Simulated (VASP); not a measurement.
OSZICAR of a VASP run on O:

File OSZICAR:
```
       N       E                     dE             d eps       ncg     rms           ort
SDA:   1    -0.168975065237E+01   -0.16898E+01    0.00000E+00     8   0.366E-02   0.000E+00
CGA:   2    -0.169066290153E+01   -0.91225E-03   -0.91356E-03     8   0.177E-02  -0.274E-04
CGA:   3    -0.169105995700E+01   -0.39706E-03   -0.39706E-03     8   0.169E-02  -0.825E-07
SDA:   4    -0.185383840822E+01   -0.16278E+00   -0.16197E+00     8   0.163E+01   0.218E-02
CGA:   5    -0.193372282674E+01   -0.79884E-01   -0.37753E+00     8   0.975E-01   0.200E-01
CGA:   6    -0.195945683162E+01   -0.25734E-01   -0.25635E-01     8   0.424E-01   0.136E-03
CGA:   7    -0.197441630231E+01   -0.14959E-01   -0.14967E-01     8   0.393E-02   0.624E-04
CGA:   8    -0.197556467217E+01   -0.11484E-02   -0.11483E-02     8   0.152E-02   0.143E-05
CGA:   9    -0.197613560940E+01   -0.57094E-03   -0.57085E-03     8   0.269E-03  -0.452E-05
CGA:  10    -0.197622125226E+01   -0.85643E-04   -0.85689E-04     8   0.582E-04   0.704E-06
CGA:  11    -0.197624004411E+01   -0.18792E-04   -0.18785E-04     8   0.884E-05  -0.107E-06
CGA:  12    -0.197624346661E+01   -0.34225E-05   -0.34251E-05     8   0.195E-05  -0.236E-06
CGA:  13    -0.197624415404E+01   -0.68743E-06   -0.69032E-06     8   0.520E-06   0.175E-06
   1 F= -.19762442E+01 E0= -.19762442E+01  d E =-.199944E-16  mag=     2.0000
```

**Question.** Which electronic solver shows in the log?

**Answer.** It is steepest descent (the opening step of the all-band solvers) and then all-band conjugate gradients (ALGO = All or Conjugate). The INCAR had ALGO = All.

**Question.** How was spin treated?

**Answer.** Collinear spin (ISPIN = 2): the summary line carries one mag value, 2.00 μB in the cell.

**Question.** Can the final energy be trusted as converged?

**Answer.** The run converged. It stopped with EDIFF = 1E-6, NELM = 200 (revPBE GGA, plane waves, VASP's PBE PAW potentials (set 64)). The atom may not be in its lowest state.

The cell is a free atom in a box. The total moment is imposed (NUPDOWN) at 2 μB, which is right for the triplet ground state of oxygen. What one run leaves open is whether the p orbitals are filled in the lowest way.
